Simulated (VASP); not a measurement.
A run of VASP 6.6.1 is set up as follows.

The input INCAR:

```
PREC     = Accurate       # precision mode
ENCUT    = 520            # plane-wave cutoff, eV
EDIFF    = 1E-7           # SCF threshold, eV
ISMEAR   = 1              # smearing method
SIGMA    = 0.1            # smearing width, eV
LREAL    = False          # projectors in reciprocal space
LASPH    = True           # aspherical terms in the spheres
NELM     = 120            # most SCF steps
ALGO     = Fast           # electronic algorithm
ISIF     = 2              # what is computed and relaxed
LWAVE    = False          # write WAVECAR
LCHARG   = False          # write CHGCAR
LDIPOL   = True         
IDIPOL   = 3            
DIPOL    = 0.5 0.5 0.475
GGA      = PE             # functional
IBRION   = 2              # ionic algorithm
NSW      = 90             # ionic steps
EDIFFG   = -0.02          # ionic threshold
KPAR     = 2
```

The input KPOINTS:

```
regular mesh
0
Gamma
  13 13 1
```

Contents of POSCAR:

```
AgW3C2
1.0
    1.4613884900      2.5311991400      0.0000000000
   -2.9227769700      0.0000000000      0.0000000000
    0.0000000000      0.0000000000     20.7044543700
W C Ag
3 2 1
Selective dynamics
Direct
    0.0000000000      0.0000000000      0.2897927100  F F F
    0.0000000000      0.0000000000      0.4275518200  T T T
    0.0000000000      0.0000000000      0.5653109300  T T T
    0.6666670000      0.3333330000      0.3586722700  T T T
    0.6666670000      0.3333330000      0.4964313800  T T T
    0.0000000000      0.0000000000      0.7102072900  T T T
```

Potentials or basis: VASP PAW PBE potentials, release 64 (W_sv, C, Ag).

Run with:

```bash
$ cat potpaw_PBE.64/W_sv/POTCAR potpaw_PBE.64/C/POTCAR potpaw_PBE.64/Ag/POTCAR > POTCAR
$ mpirun -np 2 vasp_std > vasp.out
```

Q: Predict the band gap on the k mesh.

A: None (metal or under the smearing width).

Q: Estimate the energy gained by relaxing.

A: 17.7 meV/atom.

Step by step:
```csv
step,energy change (eV),largest force (eV/Å),pressure (GPa)
1,0.0000,1.1100,-6.33
2,-0.0385,0.7153,-5.84
3,-0.0385,0.7013,-5.82
4,-0.0494,0.4887,-5.88
5,-0.0535,0.3311,-5.92
6,-0.0611,0.3247,-5.81
7,-0.0782,0.3743,-5.46
8,-0.0832,0.6549,-4.62
9,-0.0864,0.5067,-4.98
10,-0.0969,0.3495,-4.72
11,-0.1050,0.1090,-4.14
12,-0.1050,0.0951,-4.17
13,-0.1054,0.0951,-4.16
14,-0.1058,0.1021,-4.13
15,-0.1058,0.1035,-4.13
16,-0.1060,0.0677,-4.08
17,-0.1060,0.0424,-4.05
18,-0.1060,0.0389,-4.05
19,-0.1061,0.0140,-4.05
```

Spin-orbit coupling is left out, which matters for the levels of W.

Cost: the PBE relaxation behind this (6 atoms in its input) needed 9.8 min on 2 MPI ranks of Intel Xeon 6975P-C (Granite Rapids). The host was shared with other jobs, which can slow a run.
